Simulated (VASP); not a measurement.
Level of theory: PBEsol GGA, VASP's PBE PAW potentials (set 64) (plane waves; VASP 6.6.1).

VASP ran on this input.

### INCAR
```
# general
SYSTEM =Li2Se
PREC   =Accurate
ENCUT  =520   # plane-wave cut-off (eV)
LREAL  =.FALSE.
LASPH  =.TRUE.   # aspherical one-centre terms

# electronic loop
EDIFF  =1E-7
NELM   =100
ALGO   =Normal   # blocked Davidson
LMAXMIX=4   # l cut-off of mixed one-centre charges

# smearing
ISMEAR =-5   # tetrahedra, Bloechl

# functional
GGA    =PS

# ions
ISIF   =2

# output
LWAVE  =.FALSE.
LCHARG =.TRUE.
LORBIT =11
NEDOS  =601

# other
LEFG   =.TRUE.
```

File POSCAR:
```
Li2Se
1
    0.0000000000     2.9789826001     2.9789826001
    2.9789826001     0.0000000000     2.9789826001
    2.9789826001     2.9789826001     0.0000000000
Li Se
2 1
Direct
  0.2500000000   0.2500000000   0.2500000000
  0.7500000000   0.7500000000   0.7500000000
  1.0000000000   1.0000000000   1.0000000000
```

File KPOINTS:
```
Automatic mesh
0
Gamma
7 7 7
0 0 0
```

POTCAR, in this order: Li_sv Se (PBE.64 set). Program: vasp_std.

The resulting files:

### OSZICAR
```
       N       E                     dE             d eps       ncg     rms          rms(c)
DAV:   1     0.368517853485E+02    0.36852E+02   -0.58351E+03   400   0.118E+03
DAV:   2    -0.635842216353E+01   -0.43210E+02   -0.41737E+02   532   0.192E+02
DAV:   3    -0.115359942634E+02   -0.51776E+01   -0.51641E+01   670   0.524E+01
DAV:   4    -0.117628379351E+02   -0.22684E+00   -0.22661E+00   600   0.113E+01
DAV:   5    -0.117662166914E+02   -0.33788E-02   -0.33786E-02   576   0.143E+00    0.276E+00
DAV:   6    -0.115807106842E+02    0.18551E+00   -0.31114E-01   426   0.244E+00    0.169E+00
DAV:   7    -0.115564481351E+02    0.24263E-01   -0.14809E-01   558   0.185E+00    0.679E-01
DAV:   8    -0.115594314537E+02   -0.29833E-02   -0.16153E-02   520   0.947E-01    0.180E-01
DAV:   9    -0.115594348139E+02   -0.33601E-05   -0.12050E-03   576   0.192E-01    0.932E-02
DAV:  10    -0.115595809980E+02   -0.14618E-03   -0.23072E-04   440   0.110E-01    0.315E-02
DAV:  11    -0.115595819279E+02   -0.92991E-06   -0.14652E-05   528   0.338E-02    0.111E-02
DAV:  12    -0.115595834114E+02   -0.14836E-05   -0.24628E-06   444   0.128E-02    0.212E-03
DAV:  13    -0.115595833752E+02    0.36230E-07   -0.14983E-07   566   0.407E-03
   1 F= -.11559583E+02 E0= -.11559583E+02  d E =0.000000E+00
```

**OUTCAR**
```
------------------------ aborting loop because EDIFF is reached ----------------------------------------
  FORCE on cell =-STRESS in cart. coord.  units (eV):
  Direction    XX          YY          ZZ          XY          YZ          ZX
  --------------------------------------------------------------------------------------
  Total       -0.0618930     -0.0618930     -0.0618930      0.0000000      0.0000000     -0.0000000
  in kB       -1.8755055     -1.8755055     -1.8755055      0.0000000      0.0000000     -0.0000000
  external PRESSURE =      -1.8755055 kB  Pullay stress =       0.0000000 kB
  volume of cell :       52.87
      direct lattice vectors                 reciprocal lattice vectors
     0.000000000  2.978982600  2.978982600    -0.167842538  0.167842538  0.167842538
     2.978982600  0.000000000  2.978982600     0.167842538 -0.167842538  0.167842538
     2.978982600  2.978982600  0.000000000     0.167842538  0.167842538 -0.167842538
 POSITION                                       TOTAL-FORCE (eV/Angst)
 -----------------------------------------------------------------------------------
      1.48949      1.48949      1.48949         0.000000      0.000000      0.000000
      4.46847      4.46847      4.46847        -0.000000     -0.000000     -0.000000
      0.00000      0.00000      0.00000        -0.000000     -0.000000      0.000000
 -----------------------------------------------------------------------------------
    total drift:                                0.000000     -0.000000      0.000000
  FREE ENERGIE OF THE ION-ELECTRON SYSTEM (eV)
  ---------------------------------------------------
  free  energy   TOTEN  =       -11.5595833752 eV

  energy  without entropy=      -11.5595833752  energy(sigma->0) =      -11.55958338

 total charge

# of ion       s       p       d       tot
------------------------------------------
    1        2.020   0.061   0.000   2.080
    2        2.020   0.061   0.000   2.080
    3        1.422   2.498   0.004   3.925
--------------------------------------------------
tot          5.462   2.619   0.004   8.085

 Electric field gradients after diagonalization (V/A^2)
 (convention: |V_zz| > |V_xx| > |V_yy|)
----------------------------------------------------------------------
 ion       V_xx      V_yy      V_zz     asymmetry (V_yy - V_xx)/ V_zz
----------------------------------------------------------------------
   1      -0.004    -0.004     0.009       0.000
   2      -0.004    -0.004     0.009       0.000
   3       0.000     0.000    -0.001       0.000
```
(Selected blocks of OUTCAR.)

OUTCAR:
```
 val. band max:        1.0547257180   @ k =   0.0000   0.0000   0.0000

 cond. band min:       4.0067263379   @ k =   0.4286   0.4286   0.0000


 Fermi energy:         1.0622401666

 k-point     1 :       0.0000    0.0000    0.0000
  band No.  band energies     occupation
      1     -42.9379      2.00000
      2     -42.9092      2.00000
      3     -10.4158      2.00000
      4       1.0547      2.00000
      5       1.0547      2.00000
      6       1.0547      2.00000
      7       4.3979      0.00000
      8       6.6304      0.00000
      9       6.6304      0.00000
     10       6.6304      0.00000

 k-point     2 :       0.1429    0.0000    0.0000
  band No.  band energies     occupation
      1     -42.9363      2.00000
      2     -42.9107      2.00000
      3     -10.3503      2.00000
      4       0.2088      2.00000
      5       0.9318      2.00000
      6       0.9318      2.00000
      7       5.0055      0.00000
      8       6.9235      0.00000
      9       6.9235      0.00000
     10       7.1298      0.00000

 k-point     3 :       0.2857    0.0000    0.0000
  band No.  band energies     occupation
      1     -42.9321      2.00000
      2     -42.9145      2.00000
      3     -10.1927      2.00000
      4      -1.0695      2.00000
      5       0.6928      2.00000
      6       0.6928      2.00000
      7       5.7121      0.00000
      8       7.1799      0.00000
      9       7.1799      0.00000
     10       8.1955      0.00000

 k-point     4 :       0.4286    0.0000    0.0000
  band No.  band energies     occupation
      1     -42.9262      2.00000
      2     -42.9200      2.00000
      3     -10.0541      2.00000
      4      -1.8575      2.00000
      5       0.5288      2.00000
      6       0.5288      2.00000
      7       6.1231      0.00000
      8       6.9927      0.00000
      9       6.9927      0.00000
     10       8.8508      0.00000

 k-point     5 :       0.1429    0.1429    0.0000
...
```

The compound is Li2Se in the antifluorite structure. It was relaxed first.
